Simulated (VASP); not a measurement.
Calculation: PW91 GGA, VASP's PBE PAW potentials (set 64) (plane waves; VASP 6.6.1).

Input for VASP

### KPOINTS
```
Automatic mesh
0
Gamma
15 15 15
0 0 0
```

INCAR:
```
# general
SYSTEM =VN
PREC   =Accurate
ENCUT  =520
LREAL  =.False.
LASPH  =.True.

# electronic loop
EDIFF  =1E-7
NELM   =100
ALGO   =Normal
LMAXMIX=4

# smearing
ISMEAR =1
SIGMA  =0.1

# functional
GGA    =91

# ions
ISIF   =2

# output
LWAVE  =.False.
LCHARG =.False.
```

### POSCAR
```
VN
1
    0.0000000000     2.0187159136     2.0187159136
    2.0187159136     0.0000000000     2.0187159136
    2.0187159136     2.0187159136     0.0000000000
V N
1 1
Direct
  0.0000000000   0.0000000000   0.0000000000
  0.5000000000   0.5000000000   0.5000000000
```

POTCAR, in this order: V_sv N (PBE.64 set). Program: vasp_std.

What VASP printed:

### OSZICAR
```
       N       E                     dE             d eps       ncg     rms          rms(c)
DAV:   1     0.149264407363E+03    0.14926E+03   -0.10085E+04  3120   0.158E+03
DAV:   2    -0.170373279816E+02   -0.16630E+03   -0.16076E+03  3375   0.428E+02
DAV:   3    -0.245224314558E+02   -0.74851E+01   -0.73740E+01  3399   0.933E+01
DAV:   4    -0.246220934239E+02   -0.99662E-01   -0.99602E-01  3630   0.104E+01
DAV:   5    -0.246230732079E+02   -0.97978E-03   -0.97977E-03  3376   0.997E-01    0.336E+01
DAV:   6    -0.202829091737E+02    0.43402E+01   -0.31166E+01  3919   0.742E+01    0.944E+00
DAV:   7    -0.194080821536E+02    0.87483E+00   -0.72241E+00  3583   0.357E+01    0.110E+01
DAV:   8    -0.193107783112E+02    0.97304E-01   -0.79227E-01  3330   0.138E+01    0.156E+00
DAV:   9    -0.192796362991E+02    0.31142E-01   -0.86760E-02  3621   0.459E+00    0.283E-01
DAV:  10    -0.192794509417E+02    0.18536E-03   -0.54989E-03  3260   0.903E-01    0.285E-01
DAV:  11    -0.192793100287E+02    0.14091E-03   -0.74282E-04  3175   0.365E-01    0.777E-02
DAV:  12    -0.192793186325E+02   -0.86037E-05   -0.19885E-04  3200   0.158E-01    0.805E-02
DAV:  13    -0.192793045578E+02    0.14075E-04   -0.56870E-05  3185   0.795E-02    0.587E-03
DAV:  14    -0.192793046225E+02   -0.64711E-07   -0.71435E-07  3410   0.110E-02
   1 F= -.19279305E+02 E0= -.19278941E+02  d E =-.109099E-02
```

**OUTCAR**
```
------------------------ aborting loop because EDIFF is reached ----------------------------------------
  FORCE on cell =-STRESS in cart. coord.  units (eV):
  Direction    XX          YY          ZZ          XY          YZ          ZX
  --------------------------------------------------------------------------------------
  Total        2.2774221      2.2774221      2.2774221      0.0000000      0.0000000      0.0000000
  in kB      221.7678025    221.7678025    221.7678025      0.0000000      0.0000000      0.0000000
  external PRESSURE =     221.7678025 kB  Pullay stress =       0.0000000 kB
  volume of cell :       16.45
      direct lattice vectors                 reciprocal lattice vectors
     0.000000000  2.018715914  2.018715914    -0.247682201  0.247682201  0.247682201
     2.018715914  0.000000000  2.018715914     0.247682201 -0.247682201  0.247682201
     2.018715914  2.018715914  0.000000000     0.247682201  0.247682201 -0.247682201
  FREE ENERGIE OF THE ION-ELECTRON SYSTEM (eV)
  ---------------------------------------------------
  free  energy   TOTEN  =       -19.2793046225 eV

  energy  without entropy=      -19.2782136299  energy(sigma->0) =      -19.27894096
```
(Selected blocks of OUTCAR.)

The compound is VN in the rock salt structure, which distorts at low temperature. This cell is one point of a volume scan, at 0.94 of the reference volume. The run is not spin-polarised, so no magnetic state was tried. VASP warned that the highest band is occupied, so more bands are needed.
